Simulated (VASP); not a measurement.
All values below come from PBEsol GGA, VASP's PBE PAW potentials (set 64) (plane waves; VASP).

VASP ran on this input.

**INCAR**
```
ALGO=Normal
EDIFF=1E-6
EDIFFG=-0.02
ENCUT=500
GGA=PS
IBRION=2
ISIF=3
ISMEAR=0
LASPH=T
LCHARG=F
LMAXMIX=4
LREAL=F
LWAVE=F
NELM=100
NSW=40
PREC=Accurate
PSTRESS=100
SIGMA=0.05
SYSTEM=SrTe
```

**KPOINTS**
```
Regular mesh
0
G
  7 7 7
```

### POSCAR
```
SrTe
1
    3.7944511089    -0.0000000000     0.0000000000
   -0.0000000000     3.7944511089     0.0000000000
    0.0000000000     0.0000000000     3.7944511089
Sr Te
1 1
Direct
  0.0000000000   0.0000000000   0.0000000000
  0.5000000000   0.5000000000   0.5000000000
```

POTCAR, in this order: Sr_sv Te (PBE.64 set). Program: vasp_std.

Predict the energy per atom (σ→0).

```
Property                       Result
---------------------  --------------
energy per atom (σ→0)  -4.066 eV/atom
```

**OSZICAR**
```
...
DAV:   6    -0.814807625208E+01    0.84586E-01   -0.11615E-01   612   0.227E+00    0.123E+01
DAV:   7    -0.813403888937E+01    0.14037E-01   -0.16218E-01   696   0.298E+00    0.561E-01
DAV:   8    -0.813138491136E+01    0.26540E-02   -0.20701E-02   592   0.852E-01    0.220E-01
DAV:   9    -0.813151660599E+01   -0.13169E-03   -0.71769E-04   592   0.198E-01    0.641E-02
DAV:  10    -0.813153873759E+01   -0.22132E-04   -0.34011E-05   704   0.415E-02    0.246E-02
DAV:  11    -0.813154378782E+01   -0.50502E-05   -0.64475E-06   596   0.189E-02    0.148E-02
DAV:  12    -0.813154350213E+01    0.28569E-06   -0.27252E-07   396   0.393E-03
   1 F= -.47216854E+01 E0= -.47216844E+01  d E =-.472169E+01
```

The structure was generated: SrTe was put into the CsCl type type (Pm-3m), which need not be its known phase. It was relaxed first under an external pressure of 10 GPa. F and E0 in the last line of OSZICAR include the PV term, so they are enthalpies per cell, not energies.
